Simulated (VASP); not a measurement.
```
CELL_PARAMETERS angstrom
      0.00000     3.16586     3.16586
      3.16586     0.00000     3.16586
      3.16586     3.16586     0.00000
ATOMIC_POSITIONS crystal
  Sr 0.00000 0.00000 0.00000
  Se 0.50000 0.50000 0.50000
```

Computed with SCAN meta-GGA, VASP's PBE PAW potentials (set 64) (plane waves; VASP). Settings: 520 eV cut-off, 7×7×7 Γ-centred mesh, Gaussian smearing of 0.050 eV, potentials Sr_sv Se.

### Question
Give the stress tensor in GPa (positive for a compressed cell).

### Answer

```
-1.25   0.00   0.00
 0.00  -1.25   0.00
 0.00   0.00  -1.25
```
The pressure is its mean diagonal, -1.25 GPa.

The compound is SrSe in the rock salt structure. This cell is one point of a volume scan, at 1.03 of the reference volume.
